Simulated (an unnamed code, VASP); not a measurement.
# AlN: VASP beside the unnamed code

Wanted: the spread between two codes on one cell, functional and k mesh. The cell is taken from a series of runs on this material, whose earlier steps may have relaxed, scaled, displaced or heated it; both programs get it as it stands.

Method: plane waves, with VASP 6.6.1 beside it; HSE06, in the unnamed code.

### Step 1. The starting structure

The structure is cubic, space group Fm-3m (No. 225). The conventional cell has a = 3.962 Å, b = 3.962 Å, c = 3.962 Å, α = 90.00°, β = 90.00°, γ = 90.00°. Al has 6 N at 1.98 Å nearest. N has 6 Al at 1.98 Å nearest. Farther neighbours and most contacts between anions are not listed.

### Step 2. The unnamed code: single point, HSE06

The unnamed code runs on its PAW soft_1 files.

A single point takes one fixed geometry, so differences don't come from the geometry; what else differs is listed under the comparison.

input.yaml

```yaml
crystal:
  lattice:
    - [0.0, 1.9809731075, 1.9809731075]
    - [1.9809731075, 0.0, 1.9809731075]
    - [1.9809731075, 1.9809731075, 0.0]
  atoms:
    - { symbol: Al, position: [0.0, 0.0, 0.0] }
    - { symbol: "N", position: [0.5, 0.5, 0.5] }
kpoints:
  mp_grid: { grid: [8, 8, 8] }
scf:
  occupations: { method: fermi_dirac, width: 0.02 }
hamiltonian:
  xc: hse06
  pseudopotentials: { kind: paw, paw: { folder: soft_1 } }
basis:
  ecutwfc: 600
output:
  forces: true
  stress: true
```

Started as:

```console
dft run input.yaml --threads 8 --pin off --max-ram 18432MiB --backend cpu --events-out ev --progress --plain --runs-dir out
```

Numbers of over 12 decimals in the logs are rounded to 6 here.

Log:

```text
Warning: output.stress: scf.convergence.dr2_threshold = 1e-7 eV (the SCF's general default) is looser than the 2e-10 eV advised for a printed stress (1e-10 eV for each atom of the cell: 2). What an SCF threshold leaves in a stress goes as its square root, and in the free energy as the threshold itself, and one threshold admits the most on a small cell: [figures from the program's tests cut] Set scf.convergence.dr2_threshold to 2e-10 eV or tighter. The threshold is an SCF's pass mark: one that does not reach it within its budget of iterations ends unconverged, or closes short of it on a stop that the run arms, and scf.convergence.dr2_threshold's page says what that costs each kind of run
Warning: output.stress: scf.exx.energy_threshold = 1e-6 eV is looser than the 2e-8 eV advised for a stress under a hybrid functional (1e-8 eV for each atom of the cell: 2). Every SCF of the exchange loop can meet its threshold on dr2 while the loop round them stops early: no threshold on dr2 bounds what that leaves in the stress. Set scf.exx.energy_threshold to 2e-8 eV or tighter. The threshold is the loop's pass mark: a loop that does not reach it within its budget of cycles ends unconverged, and scf.exx.energy_threshold's page has the law
Engine: dft, aarch64-unknown-linux-gnu
Pseudopotentials: kind: paw
Pseudopotential: Al, paw, valence charge 3, recommended cutoff 420 eV (normal), soft_1/Al.paw
Pseudopotential: N, paw, valence charge 5, recommended cutoff 420 eV (normal), soft_1/N.paw
Functional definition: HSE06
  parameter a = 0.25
  parameter omega = 0.11/bohr
  exchange = pbe_x - a*pbe_x_sr(omega) + a*exact_x_sr(omega)
  correlation = pbe_c
Crystal: 2 atoms, lattice volume = 15.548 Å³
Basis set: ecut = 600 eV, 531 PW (Γ), exchange–correlation on 48×48×48 points (8 copies of the dense FFT grid, shifted against one another)
Bands: 8, of which v1, the nominal top of the filled ones, is band 4 counted from 1 (3 counted from 0)
Symmetry: 48 space group operations
Space group: Fm-3m (ITA 225), of the structure as read, at distance tolerance 2.5e-5 Å
k-points: 29 of 512
Non-local potential: Al, projectors of the file, l = 0: 2, l = 1: 2, l = 2: 1
Non-local potential: N, projectors of the file, l = 0: 2, l = 1: 2, l = 2: 1
PAW form: soft (Blöchl's): semilocal exchange-correlation on the pseudo side does not see the compensation charge
PAW frozen core: Al, regenerated for the run's functional, and the local potential with it (the file was generated under x = pbe(κ = 0.804, μ = 0.219515), c = pbe(β = 0.066725))
PAW frozen core: N, regenerated for the run's functional, and the local potential with it (the file was generated under x = pbe(κ = 0.804, μ = 0.219515), c = pbe(β = 0.066725))
PAW one-centre angular grid: Al, 110 points (default); XC on 64 Gauss nodes
PAW one-centre angular grid: N, 110 points (default); XC on 64 Gauss nodes
Initial density: superposition of atomic densities (chi_scale 0.1, normalization cell, long waves kept (reshape's long-wave potential 0.00 eV rms))
Initial wavefunctions: pseudopotential atomic-orbital guess
Functional: x = pbe(κ = 0.804, μ = 0.219515), c = pbe(β = 0.066725), warm-up for x = pbe(κ = 0.804, μ = 0.219515) + 0.25 (exact − pbe) at short range (hse, ω = 0.207870 Å⁻¹), c = pbe(β = 0.066725); HSE06 as pw.x's `hse` composes it (authors' and Libxc's form: `xc: wpbeh`)
SCF iter   1: F=—  HF=-924.961304 eV  |F-HF|=—  |Δ(HF+E_count)|=         —  Δρ=1.44e-1  dr2=3.48e0  ethr=1.00e-1  ⟨swp⟩=4.4  Hψ=797  notcnv=0
preconditioner: auto → none  [insulator: Δε(μ)=7.276 eV  Ē_g=18.454 eV  σ=0.020 eV  W_gap=1.00  n_scr=0 (ndim 8)  ℏωp=26.6 eV  f_vac=0.000  D(μ)=0.00/eV (n_scr^D=0)]
iter 2 solved again at ethr=3.64e-3 eV; its pass at ethr=4.35e-2 eV (dr2=2.91e-1 eV) is discarded
SCF iter   2: F=—  HF=-923.926424 eV  |F-HF|=—  |Δ(HF+E_count)|=    1.03e0  Δρ=6.23e-2  dr2=2.92e-1  ethr=3.64e-3  ⟨swp⟩=2.1  Hψ=1045  notcnv=0  defer=3
SCF iter   3: F=—  HF=-923.835760 eV  |F-HF|=—  |Δ(HF+E_count)|=   9.07e-2  Δρ=2.24e-2  dr2=3.40e-2  ethr=3.64e-3  ⟨swp⟩=3.0  Hψ=507  notcnv=0
SCF iter   4: F=-923.827507 eV  HF=-923.827973 eV  |F-HF|=4.65e-4  |Δ(HF+E_count)|=   7.79e-3  Δρ=2.11e-3  dr2=5.74e-4  ethr=4.25e-4  ⟨swp⟩=2.7  Hψ=492  notcnv=0  defer=1
SCF 1 stopped early in 4 iterations: F = -923.827507 eV  dr2 = 5.74e-4
  greatest PAW one-centre occupation: 0.791 electrons in one spin orbital (limit 2), on the N atom at site 1 (counted from 0), in its partial waves of l = 0
Initial density: handed on by an earlier stage of this run
Initial wavefunctions: those handed on with the density
Functional: x = pbe(κ = 0.804, μ = 0.219515) + 0.25 (exact − pbe) at short range (hse, ω = 0.207870 Å⁻¹), c = pbe(β = 0.066725); HSE06 as pw.x's `hse` composes it (authors' and Libxc's form: `xc: wpbeh`)
Exchange kernel: α = 0.2500, screened, ω = 0.2079 Å⁻¹, Wigner–Seitz truncation, v(0) = 1046.1673 eV·Å³, q-mesh 8×8×8, nearest image of the exchange supercell L = 22.41 Å, pair-density grid 15×15×15, without the augmentation charges, whose exchange is taken in its separable form by FFT convolution over the k-point mesh (sized by the pseudopotential files, 20×20×20 at the most), smooth part of the exact exchange by density-matrix convolution
Frozen-core exchange: fock
SCF iter   1: F=—  HF=-924.393395 eV  |F-HF|=—  |Δ(HF+E_count)|=         —  Δρ=6.19e-3  dr2=3.75e-3  ethr=7.18e-5  ⟨swp⟩=4.9  Hψ=919  notcnv=0
preconditioner: auto → none  [insulator: Δε(μ)=6.447 eV  Ē_g=19.951 eV  σ=0.020 eV  W_gap=1.00  n_scr=0 (ndim 8)  ℏωp=26.6 eV  f_vac=0.000  D(μ)=0.00/eV (n_scr^D=0)]
SCF iter   2: F=—  HF=-924.391797 eV  |F-HF|=—  |Δ(HF+E_count)|=   1.60e-3  Δρ=1.02e-3  dr2=2.52e-4  ethr=4.26e-5  ⟨swp⟩=2.0  Hψ=465  notcnv=0  defer=1
SCF iter   3: F=—  HF=-924.393750 eV  |F-HF|=—  |Δ(HF+E_count)|=   1.95e-3  Δρ=1.07e-3  dr2=6.89e-5  ethr=1.07e-6  ⟨swp⟩=4.0  Hψ=701  notcnv=0  defer=1
SCF iter   4: F=-924.393725 eV  HF=-924.393726 eV  |F-HF|=9.28e-7  |Δ(HF+E_count)|=   2.49e-5  Δρ=1.15e-4  dr2=2.05e-6  ethr=8.15e-7  ⟨swp⟩=2.0  Hψ=350  notcnv=0
SCF 2 stopped early in 4 iterations: F = -924.393725 eV  dr2 = 2.05e-6
  greatest PAW one-centre occupation: 0.792 electrons in one spin orbital (limit 2), on the N atom at site 1 (counted from 0), in its partial waves of l = 0
hybrid outer 1: dexx = +2.271e-3 eV, tail = 6.23e-6 eV
Exchange kernel: α = 0.2500, screened, ω = 0.2079 Å⁻¹, Wigner–Seitz truncation, v(0) = 1046.1673 eV·Å³, q-mesh 8×8×8, nearest image of the exchange supercell L = 22.41 Å, pair-density grid 15×15×15, without the augmentation charges, whose exchange is taken in its separable form by FFT convolution over the k-point mesh (sized by the pseudopotential files, 20×20×20 at the most), smooth part of the exact exchange by density-matrix convolution
Frozen-core exchange: fock
SCF iter   1: F=—  HF=-924.393724 eV  |F-HF|=—  |Δ(HF+E_count)|=         —  Δρ=3.35e-5  dr2=6.95e-8  ethr=3.89e-7  ⟨swp⟩=3.7  Hψ=583  notcnv=0
preconditioner: auto → none  [insulator: Δε(μ)=6.449 eV  Ē_g=19.939 eV  σ=0.020 eV  W_gap=1.00  n_scr=0 (ndim 8)  ℏωp=26.6 eV  f_vac=0.000  D(μ)=0.00/eV (n_scr^D=0)]
SCF iter   2: F=—  HF=-924.393724 eV  |F-HF|=—  |Δ(HF+E_count)|=   4.37e-8  Δρ=9.39e-6  dr2=1.59e-8  ethr=7.16e-10  ⟨swp⟩=3.9  Hψ=500  notcnv=0
SCF iter   3: F=-924.393724 eV  HF=-924.393724 eV  |F-HF|=5.70e-9  |Δ(HF+E_count)|=   7.11e-8  Δρ=6.91e-6  dr2=7.40e-9  ethr=6.17e-11  ⟨swp⟩=3.2  Hψ=520  notcnv=0  defer=1
SCF 3 converged in 3 iterations: F = -924.393724 eV  dr2 = 7.40e-9
  Residual-converged pass: ⟨swp⟩=2.4  Hψ=358  notcnv=0  max |occ|·‖R‖ = 2.4e-6 eV (tolerance 2.4e-6 eV)  dr2=7.40e-9  dr2_onsite=2.13e-10  max |Δocc| = 0.0e0
hybrid outer 2: dexx = +8.291e-8 eV, tail = 1.55e-8 eV, Δε = 1.53e-3 eV (about 1.06e-4 eV left of the loop's levels)
hybrid SCF converged: 2 outer / 7 inner (+4 warm-up), last move |dexx| = 8.29e-8 eV, tail = 1.55e-8 eV
Stability not checked: this state was not tested for a lower state beside it, because the functional holds exact exchange (a hybrid, or Hartree-Fock), whose exchange loop this test does not read (fock_operator; see scf.lower_state_search)
Free energy (F): -924.393724 eV
Frozen-core exchange: fock
Harris-Foulkes:  -924.393724 eV  (|F-HF|=5.70e-9)
Internal energy: -924.393724 eV  (E = F + TS)
E sigma→0 (E₀):  -924.393724 eV
Fermi energy:    14.462014 eV
--- Per-component energies (eV) ---
  E_band       = 32.274579
  E_kinetic    = 163.832325
  E_local      = -149.041138  (includes V_loc(G=0)·N_el)
  E_nonlocal   = 42.829619
  E_hartree    = 60.505008
  E_xc         = -82.217583
  E_vxc        = -88.606643  (∫ρ·V_xc dr)
  E_exx        = -18.489358  (= α·E_x^exact, valence–valence)
  E_paw        = -599.054684  (= ΣΔE_a)
  E_vpaw       = -20.769728  (= ΣTr[D̂ρ^β])
  E_aug_tail   = 0.000032  (compensation charges beyond the density's cutoff)
  E_ewald      = -342.690950
  E_core_change = -0.066995  (= ΣΔE_core)
  E_smearing   = -0.000000  (= −TS)
  E_closure    = 0.000000  (closes the sum)
  Σ components = -924.393724   (vs F -924.393724, Δ=0.00e0)
--- Forces (eV/Å), atoms counted from 1 ---
  atom   1  Al    -0.00000000     0.00000000    -0.00000000
  atom   2  N      0.00000000    -0.00000000     0.00000000
  max |Σ_I F_I| component: 8.41e-30 eV/Å
--- Stress (GPa, compression-positive) ---
       15.675232       0.000000      -0.000000
       -0.000000      15.675232      -0.000000
       -0.000000      -0.000000      15.675232
  P = ⅓ Tr σ = 15.6752 GPa (156.752 kbar)
--- Band table (eV; the first three rows and the last of 29) ---
  k-point 0: bands = ["-8.5251", "11.2372", "11.2372", "11.2372", "19.4232"]
  k-point 1: bands = ["-8.1650", "9.6142", "11.0112", "11.0112", "20.2433"]
  k-point 2: bands = ["-7.1384", "6.3964", "10.5209", "10.5209", "20.1907"]
  k-point 28: bands = ["-3.5100", "4.7143", "4.7143", "6.8905", "21.7027"]
  guard bands above this table: 3 of the run's 8 bands. The solve was not asked for them (output.publish_guard_bands: true or output.eigenvalues: true publishes all)
```

Together with a second run for the bands (not shown), it took 1.8 min on 8 threads of Arm Neoverse V1, shared host.

The column dr2 measures how far the density is from self-consistency, as an energy; F and HF (Harris–Foulkes) agree once it is small.

The run ends at a pressure of 15.68 GPa.

### Step 3. VASP: single point, HSE06

The same cell, functional, mesh and smearing now go to VASP, with its own data sets.

Lines of VASP's logs that name or quote its potential files are left out.

The run reads the wave functions of an earlier VASP run, which isn't shown here.

INCAR

```
SYSTEM = AlN
PREC = Accurate
ENCUT = 520
EDIFF = 1E-06
NELM = 100
ISMEAR = -1
SIGMA = 0.02
LREAL = .FALSE.
ALGO = Normal
LHFCALC = .TRUE.
AEXX = 0.25
GGA = PE
HFSCREEN = 0.208
LASPH = .TRUE.
NBANDS = 10
PRECFOCK = Fast
LORBIT = 11
LWAVE = .FALSE.
LCHARG = .FALSE.
KPAR = 4
ISIF = 2
```

POSCAR

```
AlN
1.0
    0.0000000000      1.9809731075      1.9809731075
    1.9809731075      0.0000000000      1.9809731075
    1.9809731075      1.9809731075      0.0000000000
Al N
1 1
Direct
    0.0000000000      0.0000000000      0.0000000000
    0.5000000000      0.5000000000      0.5000000000
```

KPOINTS

```
Automatic mesh
0
Gamma
8 8 8
0 0 0
```

The projector-augmented-wave data sets are Al and N (PBE family, release 64).

Started as:

```console
mpirun -np 4 vasp_std
```

Log:

```text
[banner, memory and clock lines left out]
running    4 mpi-ranks, on    1 nodes
 distrk:  each k-point on    1 cores,    4 groups
 distr:  one band on    1 cores,    1 groups

 POSCAR found type information on POSCAR AlN
 POSCAR found :  2 types and       2 ions
 LDA part: xc-table for (Slater+PW92), standard interpolation
 found WAVECAR, reading the header
 POSCAR, INCAR and KPOINTS ok, starting setup
 FFT: planning ... GRIDC
 FFT: planning ... GRID_SOFT
 FFT: planning ... GRID
 reading WAVECAR
 the WAVECAR file was read successfully
 initial charge from wavefunction
 entering main loop
       N       E                     dE             d eps       ncg     rms          rms(c)
DAV:   1    -0.170920639665E+02   -0.17092E+02   -0.52246E-01   688   0.471E+00    0.814E+00
DAV:   2    -0.170942577479E+02   -0.21938E-02   -0.48468E-03   652   0.592E-01    0.523E+00
DAV:   3    -0.170937582693E+02    0.49948E-03   -0.10866E-04   666   0.988E-02    0.317E+00
DAV:   4    -0.170935756642E+02    0.18261E-03   -0.36385E-05   740   0.462E-02    0.185E+00
DAV:   5    -0.170935121101E+02    0.63554E-04   -0.13658E-05   738   0.289E-02    0.107E+00
DAV:   6    -0.170934901880E+02    0.21922E-04   -0.46029E-06   760   0.171E-02    0.622E-01
DAV:   7    -0.170934827002E+02    0.74878E-05   -0.15933E-06   596   0.103E-02    0.360E-01
DAV:   8    -0.170934804895E+02    0.22107E-05   -0.49658E-07   296   0.601E-03    0.212E-01
DAV:   9    -0.170934795761E+02    0.91346E-06   -0.26604E-07   330   0.432E-03
   1 F= -.17093480E+02 E0= -.17093480E+02  d E =-.566763E-11
```

OUTCAR, selected parts (step 3):

```text
ion  position               nearest neighbor table
   1  0.000  0.000  0.000-   2 1.98   2 1.98   2 1.98   2 1.98   2 1.98   2 1.98
   2  0.500  0.500  0.500-   1 1.98   1 1.98   1 1.98   1 1.98   1 1.98   1 1.98

  LATTYP: Found a face centered cubic cell.
 ALAT       =     3.9619462150

 Subroutine GETGRP returns: Found 48 space group operations
 (whereof 48 operations were pure point group operations)

The static configuration has the point symmetry O_h .

 Found     29 irreducible k-points:

   k-points           NKPTS =     29   k-points in BZ     NKDIM =    512   number of bands    NBANDS=     10

   dimension x,y,z NGX =    24 NGY =   24 NGZ =   24
   dimension x,y,z NGXF=    48 NGYF=   48 NGZF=   48

   ENCUT  =  520.0 eV  38.22 Ry    6.18 a.u.   5.21  5.21  5.21*2*pi/ulx,y,z

   NELECT =       8.0000    total number of electrons

 k-points in reciprocal lattice and weights: Automatic mesh
   0.00000000  0.00000000  0.00000000       0.002
   0.12500000  0.00000000  0.00000000       0.016
   0.25000000  0.00000000  0.00000000       0.016
   0.37500000  0.00000000  0.00000000       0.016
   0.50000000  0.00000000  0.00000000       0.008
   0.12500000  0.12500000  0.00000000       0.012
   0.25000000  0.12500000  0.00000000       0.047
   0.37500000  0.12500000  0.00000000       0.047
   0.50000000  0.12500000  0.00000000       0.047
[...]
-0.37500000  0.50000000  0.12500000       0.023
  -0.25000000  0.50000000  0.25000000       0.012

  exchange ACFDT corr.  =         0.00000000  see jH, gK, PRB 81, 115126

 average (electrostatic) potential at core
       1 -64.2952       2 -51.0694

 E-fermi :  10.3069

 k-point     1 :       0.0000    0.0000    0.0000
  band No.  band energies     occupation
      1      -9.9170      2.00000
      2       9.8947      2.00000
      3       9.8947      2.00000
      4       9.8947      2.00000
      5      18.0802      0.00000
      6      23.9320      0.00000
      7      23.9320      0.00000
      8      23.9320      0.00000
      9      29.2934      0.00000
    ...

 k-point     2 :       0.1250    0.0000    0.0000
  band No.  band energies     occupation
      1      -9.5541      2.00000
      2       8.2697      2.00000
      3       9.6736      2.00000
      4       9.6736      2.00000
      5      18.9042      0.00000
      6      22.7775      0.00000
      7      24.4366      0.00000
      8      24.4366      0.00000
      9      28.2858      0.00000
    ...

 k-point     3 :       0.2500    0.0000    0.0000
  band No.  band energies     occupation
      1      -8.5191      2.00000
      2       5.0445      2.00000
      3       9.1933      2.00000
      4       9.1933      2.00000
      5      18.8603      0.00000
      6      23.4766      0.00000
      7      24.3674      0.00000
      8      24.3674      0.00000
      9      28.5311      0.00000
    ...

  Total        1.5543479      1.5543479      1.5543479     -0.0000000     -0.0000000      0.0000000
  in kB      160.1743904    160.1743904    160.1743904     -0.0000000     -0.0000000      0.0000000
  external PRESSURE =     160.1743904 kB  Pullay stress =       0.0000000 kB

  energy-cutoff  :      520.00
  volume of cell :       15.55
      direct lattice vectors                 reciprocal lattice vectors
     0.000000000  1.980973108  1.980973108    -0.252401205  0.252401205  0.252401205
     1.980973108  0.000000000  1.980973108     0.252401205 -0.252401205  0.252401205
     1.980973108  1.980973108  0.000000000     0.252401205  0.252401205 -0.252401205

 POSITION                                       TOTAL-FORCE (eV/Angst)
 -----------------------------------------------------------------------------------
      0.00000      0.00000      0.00000        -0.000000      0.000000     -0.000000
      1.98097      1.98097      1.98097         0.000000     -0.000000      0.000000
 -----------------------------------------------------------------------------------
    total drift:                               -0.000003     -0.000004     -0.000004

  FREE ENERGIE OF THE ION-ELECTRON SYSTEM (eV)
  ---------------------------------------------------
  free  energy   TOTEN  =       -17.0934795761 eV

  energy  without entropy=      -17.0934795760  energy(sigma->0) =      -17.09347958

 total charge
# of ion       s       p       d       tot
------------------------------------------
    1        0.368   0.449   0.000   0.817
    2        1.224   2.721   0.000   3.945
--------------------------------------------------
tot          1.592   3.170   0.000   4.761

[... 3 further parts left out ...]
```

The run ends at a pressure of 16.02 GPa.

### Step 4. Comparison

Known differences besides the potentials themselves: exact exchange at q = 0 is treated differently, which shows on coarse meshes; VASP keeps PBE cores, the unnamed code makes them for the functional; the cutoff is 600 eV in the unnamed code and 520 eV in VASP; VASP takes a coarser grid for exact exchange (PRECFOCK = Fast). Total energies have different zeros and are not compared.

Both answers:

```
              quantity  unnamed  VASP  difference
        pressure (GPa)   15.68  16.02       -0.34
gap on the k mesh (eV)   6.450  6.531      -0.081
```

A gap on the mesh is an upper bound, since the band edges may lie between its points.

### Step 5. What came out

```json
{"difference in gap on the k mesh (single point, HSE06)": "-0.081 eV"}
```

What this shows: The difference in gap on the k mesh is -0.081 eV (single point, HSE06), at about the 0.08 eV picked in this series as the mark of a large difference. What causes the difference of the single point, HSE06 pair stays open here. Such differences can come from data sets, numerical settings and the points named under the comparisons, not from the functional's error against experiment.

[Lines on the potential files, build, host, timing and source positions are cut from VASP's logs without a mark.]

[Logs are printed without paths, hosts, clocks, repeated set-up lines and the standing remarks that a program may print on its own settings, such as how far it seeks lower states.]

[Hosts, paths, dates, database ids (printed as entryN), source tags and the programs' standing remarks are cut or masked in the printed files.]

[VASP runs that did not converge can be left out without a line of their own.]
